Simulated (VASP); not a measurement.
Calculation: PBEsol GGA, VASP's PBE PAW potentials (set 64) (plane waves; VASP 6.6.1).

A VASP calculation is set up with these files.

POSCAR:
```
MnB2
1
    2.9408300000     0.0000000000     0.0000000000
   -1.4704150000     2.5468340000     0.0000000000
    0.0000000000     0.0000000000     3.0477390000
Mn B
1 2
Direct
  0.0000000000   0.0000000000   0.0000000000
  0.3333330000   0.6666670000   0.5000000000
  0.6666670000   0.3333330000   0.5000000000
```

### INCAR
```
SYSTEM = MnB2
PREC = Accurate; ENCUT = 240; LREAL = .False.
LASPH = .True.
EDIFF = 1E-6; NELM = 100; ALGO = Normal
LMAXMIX = 4
ISMEAR = 1; SIGMA = 0.136
GGA = PS
ISIF = 2
LWAVE = .False.; LCHARG = .False.
```

File KPOINTS:
```
Automatic mesh
0
Gamma
3 3 3
0.5 0.5 0.5
```

POTCAR, in this order: Mn_pv B (PBE.64 set). Program: vasp_std.

This cut-off is too low for boron: the energy is not converged in it, and the stress carries a large Pulay error, which makes the pressure too negative and pulls relaxed volumes low.

Task: Predict the energy per atom (σ→0), pressure, band gap (on the k-mesh).

Result: 
| Quantity | Value |
|---|---|
| energy per atom (σ→0) | -7.981 eV/atom |
| band gap (on the k-mesh) | none (metal, semimetal or under 0.01 eV) |
| pressure | -42.80 GPa |

**OSZICAR**
```
...
DAV:   8    -0.239557541704E+02    0.94986E-01   -0.16650E+00   223   0.122E+01    0.186E+00
DAV:   9    -0.239441933607E+02    0.11561E-01   -0.70356E-02   233   0.230E+00    0.102E+00
DAV:  10    -0.239442692706E+02   -0.75910E-04   -0.48425E-03   254   0.725E-01    0.323E-01
DAV:  11    -0.239437714830E+02    0.49779E-03   -0.20165E-03   233   0.616E-01    0.566E-02
DAV:  12    -0.239437840266E+02   -0.12544E-04   -0.82212E-05   223   0.845E-02    0.215E-02
DAV:  13    -0.239437826293E+02    0.13973E-05   -0.12043E-06   119   0.124E-02    0.950E-03
DAV:  14    -0.239437823399E+02    0.28938E-06   -0.36962E-07   104   0.540E-03
   1 F= -.23943782E+02 E0= -.23943918E+02  d E =0.407910E-03
```

The structure comes from a computed database's MnB2 entry (P6/mmm); how it stands against other phases isn't given here. The cell was not relaxed at this level. The k-mesh is coarse (spacing up to 0.82 per Å, 2π included), so the numbers may not be converged in it. The run is not spin-polarised, so no magnetic state was tried. The electron count is odd and the run is not spin-polarised, which forces a metal.
